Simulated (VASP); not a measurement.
Here is the system:

```xyz
5
Lattice="9.5749 -2.0715 -0.0067 9.5749 2.0715 -0.0067 9.1292 0.0000 3.5535" Properties=species:S:1:pos:R:3 pbc="T T T"
Bi    11.3300     0.0000     1.4184
Bi    16.9491     0.0000     2.1218
Se     0.0000     0.0000     0.0000
Se     5.9595     0.0000     0.7460
Se    22.3196     0.0000     2.7941
```

The numbers are results of PBE GGA with D4 dispersion, VASP's PBE PAW potentials (set 64) (plane waves; VASP 6.6.1), not measurements. Numerical set-up: 520 eV cut-off, 7×7×7 Γ-centred mesh, tetrahedra with Blöchl corrections, potentials Bi_d Se.

The cores are frozen, which limits the accuracy of field gradients. Spin–orbit coupling, which inverts the band edges of this compound, was left out.

Give the principal components of the electric field gradient (V/Å²) and the asymmetry η at each nucleus.

```
atom    Vxx    Vyy   Vzz     η
----  -----  -----  ----  ----
Bi1    -3.0   -3.0   6.1  0.00
Bi2    -3.0   -3.0   6.1  0.00
Se3   -34.0  -34.0  68.0  0.00
Se4     3.4    3.4  -6.9  0.00
Se5     3.4    3.4  -6.9  0.00
```

The compound is Bi2Se3 in the tetradymite structure. It was relaxed first.
